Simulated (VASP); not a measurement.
Given:

```xyz
3
Lattice="1.5080 -2.6119 0.0000 1.5080 2.6119 0.0000 0.0000 0.0000 3.3431" Properties=species:S:1:pos:R:3 pbc="T T T"
Al     0.0000     0.0000     0.0000
B      1.5080     0.8706     1.6716
B      1.5080    -0.8706     1.6716
```

These are vdW-DF2, VASP's PBE PAW potentials (set 64) (plane waves; VASP 6.6.1) values and carry that method's errors. Numerical set-up: 520 eV cut-off, 13×13×10 Γ-centred mesh, tetrahedra with Blöchl corrections, potentials Al B.

The cores are frozen, which limits the accuracy of field gradients.

Give the principal components of the electric field gradient (V/Å²) and the asymmetry η at each nucleus.

| atom | Vxx | Vyy | Vzz | η |
|---|---|---|---|---|
| Al1 | -1.1 | -1.1 | 2.3 | 0.00 |
| B2 | -7.4 | -7.4 | 14.8 | 0.00 |
| B3 | -7.4 | -7.4 | 14.8 | 0.00 |

The compound is AlB2 in the AlB2 type structure. It was relaxed first.
